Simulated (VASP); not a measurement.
Output of a VASP run:

**OSZICAR**
```
       N       E                     dE             d eps       ncg     rms          rms(c)
DAV:   1     0.314717432726E+03    0.31472E+03   -0.18873E+04  5384   0.142E+03
DAV:   2    -0.108713254943E+02   -0.32559E+03   -0.31536E+03  4966   0.396E+02
DAV:   3    -0.276512930869E+02   -0.16780E+02   -0.16275E+02  5825   0.980E+01
DAV:   4    -0.280178596133E+02   -0.36657E+00   -0.36531E+00  5267   0.142E+01
DAV:   5    -0.280254672097E+02   -0.76076E-02   -0.76059E-02  5683   0.237E+00    0.155E+01
DAV:   6    -0.290592523196E+02   -0.10338E+01   -0.31269E+01  5183   0.559E+01    0.178E+01
DAV:   7    -0.262642965381E+02    0.27950E+01   -0.12341E+01  5034   0.386E+01    0.579E+00
DAV:   8    -0.263006975971E+02   -0.36401E-01   -0.64810E-01  4973   0.447E+00    0.248E+00
DAV:   9    -0.262803468582E+02    0.20351E-01   -0.15664E-01  5149   0.353E+00    0.943E-01
DAV:  10    -0.262837011144E+02   -0.33543E-02   -0.11524E-02  5215   0.904E-01    0.639E-01
DAV:  11    -0.262845528050E+02   -0.85169E-03   -0.21515E-03  5431   0.347E-01    0.326E-01
DAV:  12    -0.262844817422E+02    0.71063E-04   -0.79987E-04  5138   0.177E-01    0.141E-01
DAV:  13    -0.262844790713E+02    0.26709E-05   -0.10937E-04  5499   0.766E-02    0.539E-02
DAV:  14    -0.262844848442E+02   -0.57729E-05   -0.32288E-05  5491   0.385E-02    0.237E-02
DAV:  15    -0.262844836151E+02    0.12290E-05   -0.37238E-06  3983   0.159E-02    0.140E-02
DAV:  16    -0.262844825368E+02    0.10783E-05   -0.73238E-07  2464   0.735E-03    0.543E-03
DAV:  17    -0.262844826183E+02   -0.81506E-07   -0.29465E-07  2428   0.490E-03
   1 F= -.23927203E+02 E0= -.23926218E+02  d E =-.239272E+02  mag=     5.8846
       N       E                     dE             d eps       ncg     rms          rms(c)
DAV:   1    -0.262856908406E+02   -0.12083E-02   -0.13900E-02  4912   0.925E-01    0.167E-01
DAV:   2    -0.262853489865E+02    0.34185E-03   -0.75880E-04  5471   0.306E-01    0.916E-02
DAV:   3    -0.262852910281E+02    0.57958E-04   -0.37720E-04  5388   0.192E-01    0.785E-02
DAV:   4    -0.262852427327E+02    0.48295E-04   -0.14574E-04  5022   0.131E-01    0.183E-02
DAV:   5    -0.262852434980E+02   -0.76526E-06   -0.62321E-06  4428   0.188E-02
   2 F= -.23927307E+02 E0= -.23926318E+02  d E =-.104641E-03  mag=     5.8904
```

### OUTCAR
```
------------------------ aborting loop because EDIFF is reached ----------------------------------------
  FORCE on cell =-STRESS in cart. coord.  units (eV):
  Direction    XX          YY          ZZ          XY          YZ          ZX
  --------------------------------------------------------------------------------------
  Total        2.3271496      2.3271497      2.4160358     -0.0000000      0.0000000     -0.0000000
  in kB       49.3471703     49.3471727     51.2320009     -0.0000000      0.0000000     -0.0000000
  external PRESSURE =      -0.0245520 kB  Pullay stress =      50.0000000 kB
  volume of cell :       75.56
      direct lattice vectors                 reciprocal lattice vectors
     1.996743597 -3.458461442 -0.000000000     0.250407714 -0.144572958  0.000000000
     1.996743597  3.458461442  0.000000000     0.250407714  0.144572958 -0.000000000
     0.000000000  0.000000000  5.470630739     0.000000000 -0.000000000  0.182794279
 POSITION                                       TOTAL-FORCE (eV/Angst)
 -----------------------------------------------------------------------------------
      3.99349      0.00000      2.73532        -0.000000     -0.000000     -0.000000
      3.99349      0.00000      0.00000        -0.000000      0.000000     -0.000000
      1.99674      1.15282      1.36766         0.000000      0.000000     -0.000000
      1.99674     -1.15282      4.10297        -0.000000      0.000000      0.000000
 -----------------------------------------------------------------------------------
    total drift:                                0.000000      0.000000     -0.000000
  FREE ENERGIE OF THE ION-ELECTRON SYSTEM (eV)
  ---------------------------------------------------
  free  energy   TOTEN  =       -26.2852434980 eV

  energy  without entropy=      -26.2822749164  energy(sigma->0) =      -26.28425397
  enthalpy is  TOTEN    =       -23.9273072566 eV   P V=        2.3579362414

 total charge

# of ion       s       p       d       tot
------------------------------------------
    1        0.298   6.262   5.130  11.690
    2        0.298   6.262   5.130  11.690
    3        1.122   1.321   0.061   2.504
    4        1.122   1.321   0.061   2.504
--------------------------------------------------
tot          2.839  15.166  10.383  28.388

 magnetization (x)

# of ion       s       p       d       tot
------------------------------------------
    1        0.030   0.030   2.915   2.976
    2        0.030   0.030   2.915   2.976
    3       -0.003  -0.116   0.007  -0.112
    4       -0.003  -0.116   0.007  -0.112
--------------------------------------------------
tot          0.055  -0.172   5.844   5.727

 reached required accuracy - stopping structural energy minimisation
```
(Selected blocks of OUTCAR.)

File POSCAR:
```
MnSb
1
    1.9975565742    -3.4598695556     0.0000000000
    1.9975565742     3.4598695556     0.0000000000
    0.0000000000     0.0000000000     5.4646574176
Mn Sb
2 2
Direct
  0.0000000000   0.0000000000   0.5000000000
  0.0000000000   0.0000000000   0.0000000000
  0.3333330000   0.6666670000   0.2500000000
  0.6666670000   0.3333330000   0.7500000000
```

### Question
Write an INCAR and KPOINTS that could have produced this output.

### Answer
One answer among several that fit: the input of the run itself, PBE GGA, plane waves, VASP's PBE PAW potentials (set 64).

### KPOINTS
```
Automatic mesh
0
Gamma
9 9 6
0 0 0
```

### INCAR
```
SYSTEM = MnSb
PREC = Accurate
ENCUT = 500
EDIFF = 1E-6
NELM = 100
ALGO = Normal
LREAL = .FALSE.
LASPH = .TRUE.
ISMEAR = 1
SIGMA = 0.1
GGA = PE
LMAXMIX = 4
ISPIN = 2
MAGMOM = 3.2 3.2 -0.1 -0.1
LORBIT = 10
LWAVE = .FALSE.
LCHARG = .FALSE.
IBRION = 2
ISIF = 3
NSW = 40
EDIFFG = -0.02
PSTRESS = 50
```

POTCAR, in this order: Mn_pv Sb (PBE.64 set). Program: vasp_std.

The compound is MnSb in the NiAs type structure. This run relaxes it under an external pressure of 5 GPa. Symmetry was kept, so distortions that lower it aren't found.
